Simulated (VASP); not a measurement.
# LiCuO2 (C2/m) in VASP: single point with r2SCAN

Aim: the single point of LiCuO2 with r2SCAN.

All numbers are computed with VASP 6.6.1; they aren't measurements. Logs are shortened: lines on timing, memory, paths and dates and some standing lists are left out, and cuts for length are marked.

### Step 1. The cell of the first run

The structure is monoclinic, space group C2/m (No. 12). Conventional cell: a = 5.939 Å, b = 2.569 Å, c = 5.707 Å, α = 90.00°, β = 120.77°, γ = 90.00°. Within 2.9 Å of Li (site symmetry 2/m) lie 6 O at 2.21 to 2.26 Å and 2 Li at 2.57 Å and 2 Cu at 2.88 Å. Within 2.3 Å of O (site symmetry m) lie 2 Cu at 1.72 Å and 3 Li at 2.21 to 2.26 Å and 1 O at 2.29 Å. Within 2.3 Å of Cu (site symmetry 2/m) lie 4 O at 1.72 Å.

### Step 2. Single point, r2SCAN

Input file POSCAR:

```
LiCuO2
1.0
    2.9696011400      1.2845883200      0.0000000000
    2.9193094000      0.0000000000     -4.9036102600
   -0.0502917300      3.8537669600     -4.9036102600
Li O Cu
2 4 2
Direct
    0.2500000000      0.2500000000      0.2500000000
    0.7500000000      0.7500000000      0.7500000000
    0.0001000000      0.8894000000      0.3333000000
    0.5001000000      0.3894000000      0.8333000000
    0.4999000000      0.6106000000      0.1667000000
    0.9999000000      0.1106000000      0.6667000000
    0.0000000000      0.0000000000      0.0000000000
    0.5000000000      0.5000000000      0.5000000000
```

Input file INCAR.step1:

```
SYSTEM = LiCuO2
  PREC = Accurate
  ENCUT = 520
  ISMEAR = -1
  SIGMA = 0.0125
  LREAL = .False.
  LASPH = .True.
  NELM = 100
  NBANDS = 36
  GGA = PE
  ALGO = Normal
  EDIFF = 1E-4
  LWAVE = .True.
  LCHARG = .False.
```

Input file INCAR.step2:

```
SYSTEM = LiCuO2
  PREC = Accurate
  ENCUT = 520
  EDIFF = 1E-6
  ISMEAR = -1
  SIGMA = 0.0125
  LREAL = .False.
  LASPH = .True.
  NELM = 100
  ALGO = Normal
  ISIF = 2
  LWAVE = .False.
  LCHARG = .False.
  METAGGA = R2SCAN
  LMIXTAU = .True.
  NBANDS = 36
  ISTART = 1
```

Input file KPOINTS:

```
regular mesh
0
Gamma
  6 5 4
  0 0 0
```

Potentials or basis: VASP PAW PBE potentials, release 64 (Li_sv, O, Cu).

Started as:

```
$ cat potpaw_PBE.64/Li_sv/POTCAR potpaw_PBE.64/O/POTCAR potpaw_PBE.64/Cu/POTCAR > POTCAR
$ cp INCAR.step1 INCAR
$ mpirun -np 1 vasp_std > vasp.out
$ cp INCAR.step2 INCAR
$ mpirun -np 1 vasp_std > vasp.out
```

OUTCAR:

```text
SYSTEM = LiCuO2
   PREC = Accurate
   ENCUT = 520
   EDIFF = 1E-6
   ISMEAR = -1
   LREAL = .False.
   LASPH = .True.
   NELM = 100
   ISIF = 2
   METAGGA = R2SCAN
   ISTART = 1

 ion  position               nearest neighbor table
   1  0.250  0.250  0.250-   3 2.21   5 2.21   6 2.21   4 2.21   3 2.26   5 2.26   2 2.57   2 2.57

   2  0.750  0.750  0.750-   4 2.21   6 2.21   5 2.21   3 2.21   6 2.26   4 2.26   1 2.57   1 2.57

   3  0.000  0.889  0.333-   8 1.72   7 1.72   1 2.21   2 2.21   1 2.26
   4  0.500  0.389  0.833-   7 1.72   8 1.72   2 2.21   1 2.21   2 2.26
   5  0.500  0.611  0.167-   7 1.72   8 1.72   1 2.21   2 2.21   1 2.26
   6  1.000  0.111  0.667-   8 1.72   7 1.72   2 2.21   1 2.21   2 2.26
   7  0.000  0.000  0.000-   4 1.72   5 1.72   3 1.72   6 1.72   8 2.57   8 2.57
   8  0.500  0.500  0.500-   3 1.72   6 1.72   5 1.72   4 1.72   7 2.57   7 2.57

  LATTYP: Found a triclinic cell.
 ALAT       =     5.7068170599
 B/A-ratio  =     2.1933308778
 C/A-ratio  =     1.7947608874
 COS(alpha) =     0.0124211797
 COS(beta)  =     0.4088627402
 COS(gamma) =     0.9118551238

  Lattice vectors:

 A1 = (   2.9193094000,   0.0000000000,  -4.9036102600)
 A2 = (   5.8386187900,  -5.1383552800,  -9.8072205200)
 A3 = (  -0.0502917200,   8.9921222400,  -4.9036102600)

Analysis of symmetry for initial positions (statically):
=====================================================================
 Subroutine PRICEL returns following result:

  LATTYP: Found a base centered monoclinic cell.
 ALAT       =     5.9392022750
 B/A-ratio  =     0.4325795824
 C/A-ratio  =     0.9608726552
 COS(beta)  =    -0.5115477453

  Lattice vectors:

 A1 = (  -2.9696011400,  -1.2845883200,   0.0000000000)
 A2 = (  -2.9696011350,   1.2845893200,   0.0000000000)
 A3 = (   2.9193094000,   0.0000000000,  -4.9036102600)

   2 primitive cells build up your supercell.

 Routine SETGRP: Setting up the symmetry group for a
 triclinic supercell.

 Subroutine GETGRP returns: Found  2 space group operations
 (whereof  2 operations were pure point group operations)
 out of a pool of  2 trial point group operations.

The static configuration has the point symmetry S_2 .

Analysis of symmetry for dynamics (positions and initial velocities):
=====================================================================
 Subroutine PRICEL returns following result:

  LATTYP: Found a base centered monoclinic cell.
 ALAT       =     5.9392022750
 B/A-ratio  =     0.4325795824
 C/A-ratio  =     0.9608726552
 COS(beta)  =    -0.5115477453

  Lattice vectors:

 A1 = (  -2.9696011400,  -1.2845883200,   0.0000000000)
 A2 = (  -2.9696011350,   1.2845893200,   0.0000000000)
 A3 = (   2.9193094000,   0.0000000000,  -4.9036102600)

   2 primitive cells build up your supercell.

 Routine SETGRP: Setting up the symmetry group for a
 triclinic supercell.

 Subroutine GETGRP returns: Found  2 space group operations
 (whereof  2 operations were pure point group operations)
 out of a pool of  2 trial point group operations.

The dynamic configuration has the point symmetry S_2 .

 Subroutine INISYM returns: Found  2 space group operations
 (whereof  2 operations are pure point group operations),
 and found     2 'primitive' translations

----------------------------------------------------------------------------------------

                                     Primitive cell

  volume of cell :      37.4118

  direct lattice vectors                    reciprocal lattice vectors
    -2.969601140 -1.284588320  0.000000000    -0.168372846 -0.389229605 -0.100238886
    -2.969601135  1.284589320  0.000000000    -0.168372715  0.389229606 -0.100238808
     2.919309400  0.000000000 -4.903610260     0.000000000  0.000000000 -0.203931379

  length of vectors
     3.235536753  3.235537146  5.706817060     0.435771655  0.435771587  0.203931379

  position of ions in fractional coordinates (direct lattice)
     0.500000000  0.500000000  0.500000000
     0.666600000  0.666600000  0.222700000
     0.333400000  0.333400000  0.777300000
     0.000000000  0.000000000  0.000000000

  ion indices of the primitive-cell ions
   primitive index   ion index
                 1           1
                 2           3
                 3           5
                 4           7

----------------------------------------------------------------------------------------

 KPOINTS: regular mesh

Automatic generation of k-mesh.
 Grid dimensions read from file:
 generate k-points for:    6    5    4

 Generating k-lattice:

  Cartesian coordinates                     Fractional coordinates (reciprocal lattice)
     0.042093201  0.032435800  0.025059715     0.166666667  0.000000000 -0.000000000
     0.016837271 -0.038922961 -0.030762395     0.000000000  0.200000000  0.000000000
    -0.021046589  0.048653701 -0.012529851     0.000000000  0.000000000  0.250000000

  Length of vectors
     0.058752940  0.052390987  0.054471448

  Shift w.r.t. Gamma in fractional coordinates (k-lattice)
     0.000000000  0.000000000  0.000000000

 Subroutine IBZKPT returns following result:
 ===========================================

 Found     62 irreducible k-points:

 Following reciprocal coordinates:
            Coordinates               Weight
  0.000000  0.000000  0.000000      1.000000
  0.166667  0.000000  0.000000      2.000000
  0.333333  0.000000  0.000000      2.000000
  0.500000  0.000000  0.000000      1.000000
 -0.000000  0.200000 -0.000000      2.000000
  0.166667  0.200000 -0.000000      2.000000
[... 16 lines left out ...]
 -0.000000  0.200000  0.250000      2.000000
  0.166667  0.200000  0.250000      2.000000
 [... further k-points ...]
   k-points           NKPTS =     62   k-points in BZ     NKDIM =     62   number of bands    NBANDS=     36
   number of dos      NEDOS =    301   number of ions     NIONS =      8
   total plane-waves  NPLWV =  48384
   dimension x,y,z NGX =    24 NGY =   42 NGZ =   48
   dimension x,y,z NGXF=    48 NGYF=   84 NGZF=   96
   ions per type =               2   4   2
   NGX,Y,Z   is equivalent  to a cutoff of  12.33, 12.24, 12.79 a.u.
   NGXF,Y,Z  is equivalent  to a cutoff of  24.66, 24.47, 25.59 a.u.
 SYSTEM =  LiCuO2
   PREC   = accura    normal or accurate (medium, high low for compatibility)
   ISTART =      1    job   : 0-new  1-cont  2-samecut
   ICHARG =      0    charge: 1-file 2-atom 10-const
   ISPIN  =      1    spin polarized calculation?
   LNONCOLLINEAR =      F non collinear calculations
   LSORBIT =      F    spin-orbit coupling
   LASPH  =      T    aspherical Exc in radial PAW
   ENCUT  =  520.0 eV  38.22 Ry    6.18 a.u.   6.02 10.61 11.60*2*pi/ulx,y,z
   NELM   =    100;   NELMIN=  2; NELMDL=  0     # of ELM steps
   EDIFF  = 0.1E-05   stopping-criterion for ELM
   LREAL  =      F    real-space projection
   EDIFFG = 0.1E-04   stopping-criterion for IOM
   NSW    =      0    number of steps for IOM
   IBRION =     -1    ionic relax: 0-MD 1-quasi-New 2-CG
   NFREE  =      0    steps in history (QN), initial steepest desc. (CG)
   ISIF   =      2    stress and relaxation
   ISYM   =      2    0-nonsym 1-usesym 2-fastsym
   POTIM  = 0.5000    time-step for ionic-motion
   TEBEG  =    0.0;   TEEND  =   0.0 temperature during run
   PSTRESS=    0.0 pullay stress
   NELECT =      52.0000    total number of electrons
   NUPDOWN=      -1.0000    fix difference up-down
   EMIN   =  10.00;   EMAX   =-10.00  energy-range for DOS
   EFERMI =   0.00;   METHOD = LEGACY
   ISMEAR =    -1;   SIGMA  =   0.01  broadening in eV -4-tet -1-fermi 0-gaus
   EFERMI_NEDOS =   21; number of points for ismear=-14 and -15
   IALGO  =     38    algorithm
   IMIX   =      4    mixing-type and parameters
     AMIX     =   0.40;   BMIX     =  1.00
     AMIX_MAG =   1.60;   BMIX_MAG =  1.00
  volume/ion in A,a.u.               =       9.35        63.12
  Fermi-wavevector in a.u.,A,eV,Ry     =   1.450095  2.740283 28.610010  2.102776
  Thomas-Fermi vector in A             =   2.567747
   LORBIT       =      0    0 simple, 1 ext, 2 COOP (PROOUT), +10 PAW based schemes
   METAGGA = R2SCAN    functional components
   LHFCALC =     F    Hartree Fock is set to
   AEXX    =    0.0000 exact exchange contribution
   IVDW    =     0    specifies the selected vdW correction
   LEPSILON=     F    determine dielectric tensor
   LRPA    =     F    only Hartree local field effects (RPA)
 non-spin polarized calculation
  energy-cutoff  :      520.00
  volume of cell :       74.82
 maximum number of plane-waves:      2032
   NGX = 13   NGY = 21   NGZ = 23

 number of electron      51.9999994 magnetization

 Free energy of the ion-electron system (eV)
  ---------------------------------------------------
  ext. energy  EPLUGINS =         0.00000000
  ---------------------------------------------------
  free energy    TOTEN  =       -59.04485652 eV

  energy without entropy =      -59.04485652  energy(sigma->0) =      -59.04485652

 E-fermi :   3.6126     XC(G=0): -11.4959

 val. band max:        3.2661739149   @ k =  -0.0000   0.2000   0.2500
 cond. band min:       4.4874745725   @ k =  -0.1667   0.4000  -0.0000
 fundamental gap:      1.2213006576
 Fermi energy:         3.6126449869

 k-point     1 :       0.0000    0.0000    0.0000
  band No.  band energies     occupation
      1     -42.4788      2.00000
      2     -42.4397      2.00000
      3     -17.2856      2.00000
      4     -15.6478      2.00000
      5     -15.3983      2.00000
      6     -15.3831      2.00000
[... 28 lines left out ...]
     35      16.4427      0.00000
     36      16.9667      0.00000

 k-point     2 :       0.1667    0.0000    0.0000
  band No.  band energies     occupation
      1     -42.4752      2.00000
      2     -42.4414      2.00000
      3     -17.1390      2.00000
      4     -15.7129      2.00000
      5     -15.3902      2.00000
      6     -15.3680      2.00000
[... 28 lines left out ...]
     35      16.2648      0.00000
     36      16.7554      0.00000
[... 817 lines left out ...]
     35      16.3496      0.00000
     36      17.1499      0.00000

 k-point    24 :       0.1667    0.2000    0.2500
  band No.  band energies     occupation
      1     -42.4738      2.00000
      2     -42.4428      2.00000
      3     -17.0984      2.00000
      4     -15.8015      2.00000
      5     -15.3823      2.00000
      6     -15.3409      2.00000
[... 28 lines left out ...]
     35      15.8926      0.00000
     36      16.8362      0.00000

 [... further k-points ...]
[... 5 lines left out ...]
  --------------------------------------------------------------------------------------
  -------------------------------------------------------------------------------------
  Total       -0.5925114     20.9575404     12.5151363     -0.0057693     -0.0142690      3.6271776
  in kB      -12.6872976    448.7585122    267.9834473     -0.1235355     -0.3055391     77.6678374
  external PRESSURE =     234.6848873 kB  Pullay stress =       0.0000000 kB

 VOLUME and BASIS-vectors are now :
 -----------------------------------------------------------------------------
  energy-cutoff  :      520.00
  volume of cell :       74.82
      direct lattice vectors                 reciprocal lattice vectors
     2.969601140  1.284588320  0.000000000     0.252559203  0.194614802  0.150358291
     2.919309400  0.000000000 -4.903610260     0.084186357 -0.194614803 -0.153811974
    -0.050291730  3.853766960 -4.903610260    -0.084186357  0.194614803 -0.050119404

 POSITION                                       TOTAL-FORCE (eV/Angst)
 -----------------------------------------------------------------------------------
      1.45965      1.28459     -2.45181         0.000000     -0.000000      0.000000
      4.37896      3.85377     -7.35542         0.000000     -0.000000      0.000000
      2.57997      1.28459     -5.99564        -1.057933      0.001284     -4.065401
      2.57997      3.85377     -5.99564        -1.057933      0.001284     -4.065401
      3.25865      1.28459     -3.81158         1.057933     -0.001284      4.065401
      3.25865      3.85377     -3.81158         1.057933     -0.001284      4.065401
      0.00000      0.00000      0.00000         0.000000      0.000000      0.000000
      2.91931      2.56918     -4.90361         0.000000      0.000000      0.000000
 -----------------------------------------------------------------------------------
    total drift:                               -0.000000      0.000000      0.000000

  FREE ENERGIE OF THE ION-ELECTRON SYSTEM (eV)
  ---------------------------------------------------
  free  energy   TOTEN  =       -59.0448565247 eV

  energy  without entropy=      -59.0448565247  energy(sigma->0) =      -59.04485652
```

Wall time 4.6 min (1 thread of Intel Xeon 6975P-C (Granite Rapids), shared host); peak memory 0.3 GiB.

What came out:

```yaml
Free_energy: -59.0449 eV
Largest_force: 4.201 eV/Å
Band_gap_on_the_k_mesh: 1.22 eV
```

Forces on the atoms (eV/Å):
```
Li   0.000  0.000  0.000
Li   0.000  0.000  0.000
O   -1.058  0.001 -4.065
O   -1.058  0.001 -4.065
O    1.058 -0.001  4.065
O    1.058 -0.001  4.065
Cu   0.000  0.000  0.000
Cu   0.000  0.000  0.000
```

Caveat: the cutoff is under 1.25 times the usual one of these potentials, so pressure, stress and relaxed cells hold a basis-set (Pulay) error; the PAW data sets were made with another functional, which shifts forces and pressure a little. A k mesh can miss the band edges.
